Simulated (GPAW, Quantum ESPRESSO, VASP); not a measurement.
# Code comparison for YBRh3 (Pm-3m, 5 atoms in the cell)

Self-consistent single point, at a second geometry (lattice scaled by 0.98). First geometry:

```yaml
crystal:
  lattice:
    - [4.17882, 0.00000, 0.00000]
    - [0.00000, 4.17882, 0.00000]
    - [0.00000, 0.00000, 4.17882]
  atoms:
    - { symbol: Y, position: [0.00000, 0.00000, 0.00000] }
    - { symbol: B, position: [0.50000, 0.50000, 0.50000] }
    - { symbol: Rh, position: [0.00000, 0.50000, 0.50000] }
    - { symbol: Rh, position: [0.50000, 0.00000, 0.50000] }
    - { symbol: Rh, position: [0.50000, 0.50000, 0.00000] }
```

Shared settings, as Quantum ESPRESSO writes them: occupations = smearing; smearing = gauss; degauss = 0.0099958 Ry; K_POINTS = automatic 7 7 7 0 0 0. Potentials and cutoffs stand in the table.

```json
[
 {"code": "GPAW", "model": "PBEsol, GPAW PAW datasets PBEsol (made by gpaw-setup)", "ΔF from the first geometry (meV/atom)": "17.8", "pressure (GPa)": "–", "cutoff": "950 eV"},
 {"code": "Quantum ESPRESSO", "model": "PBEsol, GBRV 1.5 ultrasoft (PBESOL) pseudopotentials", "ΔF from the first geometry (meV/atom)": "12.2", "pressure (GPa)": "7.72", "cutoff": "40 Ry"},
 {"code": "VASP", "model": "PBEsol, VASP's PBE PAW potentials (set 64)", "ΔF from the first geometry (meV/atom)": "11.4", "pressure (GPa)": "8.08", "cutoff": "400 eV"}
]
```

For Quantum ESPRESSO (by 0.5 GPa) the energy change implies a higher mean pressure, against the two pressures, than for the other programs: a sign of finite-basis (Pulay) stress.

A dash marks a value that a program does not give, or that is left out as unsure.

On GPAW's run: spin polarisation is off.

The spread over the programs that give each value: ΔF from the first geometry within 6.4 meV/atom; pressure within 0.36 GPa.

The pressure of GPAW is left out: its cutoff lies under the one at which its stress was checked.

VASP's run is marked for a possible Pulay error in its stress at this cutoff; no cutoff test was made.

The starting cell comes from a database of computed structures (which also holds hypothetical and non-ambient phases and stackings), without a prior relaxation at this level. For this run, on top of that: lattice scaled by 0.98.

Left out of this page: unnamed code, ABINIT, Elk, FLEUR and SIESTA (not drawn, or without a comparable value).
